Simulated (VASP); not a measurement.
Data:

```xyz
3
Lattice="0.0000 2.9714 2.9714 2.9714 0.0000 2.9714 2.9714 2.9714 0.0000" Properties=species:S:1:pos:R:3 pbc="T T T"
Al     1.4857     1.4857     1.4857
Al     4.4571     4.4571     4.4321
Pt     0.0000     0.0000     0.0000
```

Computed with PBE GGA, VASP's PBE PAW potentials (set 64) (plane waves; VASP). Run with 480 eV cut-off, 8×8×8 Γ-centred mesh, first-order Methfessel-Paxton smearing of 0.10 eV, potentials Al Pt.

Problem. Give the force on each atom (eV/Å).

Solution. 
```tsv
atom	Fx	Fy	Fz
Al1	0.000	0.000	-0.040
Al2	0.000	0.000	0.141
Pt3	0.000	0.000	-0.101
```

Problem. Give the stress tensor in GPa (positive for a compressed cell).

Solution. 
```
 0.06  -0.65   0.00
-0.65   0.06   0.00
 0.00   0.00   0.11
```
The pressure is its mean diagonal, 0.08 GPa.

The compound is PtAl2 in the fluorite structure. This cell was strained or had an atom moved on purpose.
